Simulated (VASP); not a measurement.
# HfO2 in VASP: how settings move the PBE single point, part 2 of 2

VASP 6.6.1, plane waves, PAW; reference level PBE. The steps go on from the part before.

**5. Altered input 3**

INCAR reads:

```
ENCUT = 520.000000
EDIFF = 1.00e-07
GGA = PE
PREC = Accurate
IBRION = -1
ISIF = 2
NBANDS = 18
NSW = 0
LASPH = .TRUE.
LCHARG = .FALSE.
LWAVE = .FALSE.
LREAL = .FALSE.
NELECT = 23
ISMEAR = 2
SIGMA = 0.05
NELM = 82
```

KPOINTS reads:

```
KPOINTS created by Atomic Simulation Environment
0
Gamma
8 8 8
0 0 0
```

POSCAR reads:

```
Hf O
 1.0000000000000000
     0.0762758250000000    2.5548744979000002    2.5548744979000002
     2.5548744979000002    0.0762758250000000    2.5548744979000002
     2.5548744979000002    2.5548744979000002    0.0762758250000000
 Hf  O
   1   2
Cartesian
 -0.0000000000000000 -0.0000000000000000 -0.0000000000000000
  1.2864181250828457  1.2864181250828457  1.2864181250828457
  3.8996066957171540  3.8996066957171540  3.8996066957171536
```

The run is started by

```bash
mpirun -np 1 vasp_std
```

Printed to the terminal (iteration lines stand in OSZICAR):

```text
POSCAR found type information on POSCAR HfO
 POSCAR found :  2 types and       3 ions
 LDA part: xc-table for (Slater+PW92), standard interpolation
 POSCAR, INCAR and KPOINTS ok, starting setup
 FFT: planning ... GRIDC
 FFT: planning ... GRID_SOFT
 FFT: planning ... GRID
 WAVECAR not read
 entering main loop
 the old and the new charge density differ
    0.514E+01
```

OSZICAR:

```text
N       E                     dE             d eps       ncg     rms          rms(c)
DAV:   1     0.106513978682E+03    0.10651E+03   -0.12994E+04  2340   0.124E+03
DAV:   2    -0.226678314264E+02   -0.12918E+03   -0.12671E+03  2988   0.302E+02
DAV:   3    -0.268235551293E+02   -0.41557E+01   -0.41245E+01  2716   0.475E+01
DAV:   4    -0.268489342564E+02   -0.25379E-01   -0.25368E-01  2870   0.404E+00
DAV:   5    -0.268490870238E+02   -0.15277E-03   -0.15276E-03  2600   0.293E-01    0.514E+01
DAV:   6    -0.215042108036E+02    0.53449E+01   -0.23181E+01  2384   0.350E+01    0.437E+01
DAV:   7    -0.214287422256E+02    0.75469E-01   -0.75008E-01  2612   0.703E+00    0.299E+01
DAV:   8    -0.214098463738E+02    0.18896E-01   -0.12674E-01  2418   0.352E+00    0.109E+01
DAV:   9    -0.213989664843E+02    0.10880E-01   -0.23753E-02  2552   0.133E+00    0.125E+00
DAV:  10    -0.213989690138E+02   -0.25295E-05   -0.98363E-04  2712   0.250E-01    0.519E-02
DAV:  11    -0.213989753276E+02   -0.63139E-05   -0.49103E-05  2752   0.573E-02    0.671E-02
DAV:  12    -0.213989796103E+02   -0.42827E-05   -0.87606E-06  2554   0.255E-02    0.756E-03
DAV:  13    -0.213989796293E+02   -0.18969E-07   -0.39052E-07  2856   0.491E-03
   1 F= -.21398980E+02 E0= -.21398853E+02  d E =-.506335E-03
```

From OUTCAR:

```text
k-points           NKPTS =     65   k-points in BZ     NKDIM =     65   number of bands    NBANDS=     18

   NELECT =      23.0000    total number of electrons

   dimension x,y,z NGX =    28 NGY =   28 NGZ =   28
   dimension x,y,z NGXF=    56 NGYF=   56 NGZF=   56

  energy-cutoff  :      520.00
  volume of cell :       31.86
      direct lattice vectors                 reciprocal lattice vectors
     0.076275825  2.554874498  2.554874498    -0.204693879  0.198759899  0.198759899
     2.554874498  0.076275825  2.554874498     0.198759899 -0.204693879  0.198759899
     2.554874498  2.554874498  0.076275825     0.198759899  0.198759899 -0.204693879

 k-points in reciprocal lattice and weights: KPOINTS created by Atomic Simulation Env
   0.00000000  0.00000000  0.00000000       0.002
   0.12500000  0.00000000  0.00000000       0.012
   0.25000000  0.00000000  0.00000000       0.012
   0.37500000  0.00000000  0.00000000       0.012
   0.50000000  0.00000000  0.00000000       0.006
   0.12500000  0.12500000  0.00000000       0.012
   0.25000000  0.12500000  0.00000000       0.023
   0.37500000  0.12500000  0.00000000       0.023
[... 57 more k-points ...]

 E-fermi :   8.9150

 k-point     1 :       0.0000    0.0000    0.0000
  band No.  band energies     occupation
      1     -24.4077      2.00000
      2     -24.4077      2.00000
      3     -24.3674      2.00000
      4     -14.7245      2.00000
      5     -11.5413      2.00000
      6      -1.3484      2.00000
      7      -1.1755      2.00000
      8      -1.1755      2.00000
      9       3.5406      2.00000
     10       3.5406      2.00000
     11       3.6392      2.00000
     12       8.4370      2.00000
     13       8.4370      2.00000
     14       9.7016      0.00000
     15      15.2229      0.00000
     16      15.5137      0.00000
     17      15.5137      0.00000
     18      17.3537      0.00000

 k-point     2 :       0.1250    0.0000    0.0000
  band No.  band energies     occupation
      1     -24.4984      2.00000
      2     -24.4187      2.00000
      3     -24.3768      2.00000
      4     -14.4831      2.00000
      5     -11.7272      2.00000
      6      -1.1700      2.00000
      7      -1.0217      2.00000
      8      -0.7573      2.00000
      9       3.0549      2.00000
     10       3.2600      2.00000
     11       3.3181      2.00000
     12       8.7212      2.00000
     13       8.7748      1.99860
     14      10.3362      0.00000
     15      14.7071      0.00000
     16      14.9158      0.00000
     17      15.2507      0.00000
     18      17.8578      0.00000

[... the tables of k-points 3 to 65 left out ...]

  Total       12.9188954     12.9188954     12.9188954     -0.2648672     -0.2648672     -0.2648672
  in kB      649.6642168    649.6642168    649.6642168    -13.3196154    -13.3196154    -13.3196154
  external PRESSURE =     649.6642168 kB  Pullay stress =       0.0000000 kB

 POSITION                                       TOTAL-FORCE (eV/Angst)
 -----------------------------------------------------------------------------------
      0.00000      0.00000      0.00000         0.000000      0.000000     -0.000000
      1.28642      1.28642      1.28642        -0.236182     -0.236182     -0.236182
      3.89961      3.89961      3.89961         0.236182      0.236182      0.236182
 -----------------------------------------------------------------------------------
    total drift:                                0.000000      0.000000      0.000000

  FREE ENERGIE OF THE ION-ELECTRON SYSTEM (eV)
  ---------------------------------------------------
  free  energy   TOTEN  =       -21.3989796293 eV

  energy  without entropy=      -21.3984732940  energy(sigma->0) =      -21.39885305
```

Run time: 26 s. Hardware: 1 MPI rank of Intel Xeon Platinum 8488C, shared host; peak memory 0.18 GiB.

Changed: NELECT = 23, ISMEAR = 2, SIGMA = 0.05, NELM = 82. VASP runs to the end. Its total energy is on another scale than the reference's; the pressure goes from 6.6 to 65.0 GPa. The pressure of a charged cell depends on the background and is no physical response. The cell is charged, with a uniform background to balance it.

**6. Altered input 4**

INCAR reads:

```
ENCUT = 520.000000
SIGMA = 0.020000
EDIFF = 1.00e-07
GGA = PE
PREC = Accurate
IBRION = -1
ISIF = 2
ISMEAR = -1
NBANDS = 18
NSW = 0
LASPH = .TRUE.
LCHARG = .FALSE.
LWAVE = .FALSE.
LREAL = .FALSE.
NELM = 76
ICHARG = 1
```

KPOINTS reads:

```
KPOINTS created by Atomic Simulation Environment
0
Gamma
8 8 8
0 0 0
```

POSCAR reads:

```
Hf O
 1.0000000000000000
     0.0762758250000000    2.5548744979000002    2.5548744979000002
     2.5548744979000002    0.0762758250000000    2.5548744979000002
     2.5548744979000002    2.5548744979000002    0.0762758250000000
 Hf  O
   1   2
Cartesian
 -0.0000000000000000 -0.0000000000000000 -0.0000000000000000
  1.2864181250828457  1.2864181250828457  1.2864181250828457
  3.8996066957171540  3.8996066957171540  3.8996066957171536
```

The run is started by

```bash
mpirun -np 1 vasp_std
```

Printed to the terminal (iteration lines stand in OSZICAR):

```text
POSCAR found type information on POSCAR HfO
 POSCAR found :  2 types and       3 ions
 LDA part: xc-table for (Slater+PW92), standard interpolation
 POSCAR, INCAR and KPOINTS ok, starting setup
 FFT: planning ... GRIDC
 FFT: planning ... GRID_SOFT
 FFT: planning ... GRID
 WAVECAR not read
 WARNING: CHGCAR is incomplete
 entering main loop
```

OSZICAR:

```text
N       E                     dE             d eps       ncg     rms          rms(c)
DAV:   1     0.914395590471E+02    0.91440E+02   -0.12624E+04  2340   0.121E+03
DAV:   2    -0.319456894587E+02   -0.12339E+03   -0.11988E+03  2988   0.290E+02
DAV:   3    -0.359194673307E+02   -0.39738E+01   -0.39586E+01  2716   0.458E+01
DAV:   4    -0.359425171463E+02   -0.23050E-01   -0.23044E-01  2870   0.386E+00
DAV:   5    -0.359426563616E+02   -0.13922E-03   -0.13921E-03  2600   0.279E-01    0.505E+01
DAV:   6    -0.303290255155E+02    0.56136E+01   -0.19800E+01  2390   0.325E+01    0.431E+01
DAV:   7    -0.302452077699E+02    0.83818E-01   -0.65254E-01  2674   0.668E+00    0.296E+01
DAV:   8    -0.302317108400E+02    0.13497E-01   -0.24754E-01  2552   0.462E+00    0.932E+00
DAV:   9    -0.302126701414E+02    0.19041E-01   -0.60704E-02  2464   0.205E+00    0.263E+00
DAV:  10    -0.302127809868E+02   -0.11085E-03   -0.30977E-03  2628   0.430E-01    0.216E-01
DAV:  11    -0.302128306306E+02   -0.49644E-04   -0.15770E-04  2780   0.111E-01    0.196E-01
DAV:  12    -0.302128411651E+02   -0.10535E-04   -0.31980E-05  2558   0.383E-02    0.121E-02
DAV:  13    -0.302128420697E+02   -0.90457E-06   -0.14388E-06  2788   0.914E-03    0.240E-03
DAV:  14    -0.302128423287E+02   -0.25903E-06   -0.13920E-07  2584   0.264E-03    0.588E-03
DAV:  15    -0.302128422658E+02    0.62871E-07   -0.57770E-09  1612   0.570E-04
   1 F= -.30212842E+02 E0= -.30212842E+02  d E =-.856673E-12
```

From OUTCAR:

```text
k-points           NKPTS =     65   k-points in BZ     NKDIM =     65   number of bands    NBANDS=     18

   NELECT =      22.0000    total number of electrons

   dimension x,y,z NGX =    28 NGY =   28 NGZ =   28
   dimension x,y,z NGXF=    56 NGYF=   56 NGZF=   56

  energy-cutoff  :      520.00
  volume of cell :       31.86
      direct lattice vectors                 reciprocal lattice vectors
     0.076275825  2.554874498  2.554874498    -0.204693879  0.198759899  0.198759899
     2.554874498  0.076275825  2.554874498     0.198759899 -0.204693879  0.198759899
     2.554874498  2.554874498  0.076275825     0.198759899  0.198759899 -0.204693879

 k-points in reciprocal lattice and weights: KPOINTS created by Atomic Simulation Env
   0.00000000  0.00000000  0.00000000       0.002
   0.12500000  0.00000000  0.00000000       0.012
   0.25000000  0.00000000  0.00000000       0.012
   0.37500000  0.00000000  0.00000000       0.012
   0.50000000  0.00000000  0.00000000       0.006
   0.12500000  0.12500000  0.00000000       0.012
   0.25000000  0.12500000  0.00000000       0.023
   0.37500000  0.12500000  0.00000000       0.023
[... 57 more k-points ...]

 E-fermi :   4.9151

 k-point     1 :       0.0000    0.0000    0.0000
  band No.  band energies     occupation
      1     -25.1275      2.00000
      2     -25.1053      2.00000
      3     -25.1053      2.00000
      4     -14.4041      2.00000
      5     -11.2563      2.00000
      6      -1.1170      2.00000
      7      -0.9531      2.00000
      8      -0.9531      2.00000
      9       3.8167      2.00000
     10       3.8167      2.00000
     11       3.9199      2.00000
     12       8.4088      0.00000
     13       8.4088      0.00000
     14      10.4854      0.00000
     15      14.9483      0.00000
     16      15.2537      0.00000
     17      15.2537      0.00000
     18      18.0373      0.00000

 k-point     2 :       0.1250    0.0000    0.0000
  band No.  band energies     occupation
      1     -25.1863      2.00000
      2     -25.1325      2.00000
      3     -25.1151      2.00000
      4     -14.1764      2.00000
      5     -11.4427      2.00000
      6      -0.9390      2.00000
      7      -0.7993      2.00000
      8      -0.5276      2.00000
      9       3.3520      2.00000
     10       3.5319      2.00000
     11       3.5959      2.00000
     12       8.6969      0.00000
     13       8.7452      0.00000
     14      11.0982      0.00000
     15      14.5394      0.00000
     16      14.6798      0.00000
     17      15.0083      0.00000
     18      18.0819      0.00000

[... the tables of k-points 3 to 65 left out ...]

  Total        1.3040326      1.3040326      1.3040326     -0.4315675     -0.4315675     -0.4315675
  in kB       65.5770693     65.5770693     65.5770693    -21.7026261    -21.7026261    -21.7026261
  external PRESSURE =      65.5770693 kB  Pullay stress =       0.0000000 kB

 POSITION                                       TOTAL-FORCE (eV/Angst)
 -----------------------------------------------------------------------------------
      0.00000      0.00000      0.00000         0.000000      0.000000     -0.000000
      1.28642      1.28642      1.28642        -0.005971     -0.005971     -0.005971
      3.89961      3.89961      3.89961         0.005971      0.005971      0.005971
 -----------------------------------------------------------------------------------
    total drift:                                0.000000      0.000000      0.000000

  FREE ENERGIE OF THE ION-ELECTRON SYSTEM (eV)
  ---------------------------------------------------
  free  energy   TOTEN  =       -30.2128422658 eV

  energy  without entropy=      -30.2128422658  energy(sigma->0) =      -30.21284227
```

It took 32 s on 1 MPI rank of Intel Xeon Platinum 8488C, shared host; peak memory 0.18 GiB.

Changed: ICHARG = 1. The run ends normally. Against the reference the energy moves by less than 0.1 meV/atom.

ICHARG = 1 reads a charge density from CHGCAR, and values of 10 or more also hold the density fixed; no usable CHGCAR is here. Here it did no harm.

The cure: leave ICHARG at its default for a self-consistent run.

**7. All runs together**

The summary covers parts 1 to 2.

| run | changed | ending | energy change (meV/atom) | pressure (GPa) | gap on the mesh (eV; negative: overlap) | electronic steps | time | usable |
| --- | --- | --- | --- | --- | --- | --- | --- | --- |
| ref. | – | converged | 0 | 6.6 | 3.87 | 15 | 34 s | yes |
| 1 | NELECT = 21.9, NELM = 65 | converged | – | 2.3 | – | 15 | 36 s | no |
| 2 | ALGO = Conjugate | converged | 0.0 | 6.6 | 3.87 | 17 | 32 s | yes |
| 3 | NELECT = 23, ISMEAR = 2, SIGMA = 0.05, NELM = 82 | converged | – | 65.0 | – | 13 | 26 s | no |
| 4 | ICHARG = 1 | converged | 0.0 | 6.6 | 3.87 | 15 | 32 s | yes |

What this shows: Of 4 altered inputs, 2 ended normally on a faulty or unsound input, 2 gave usable results.
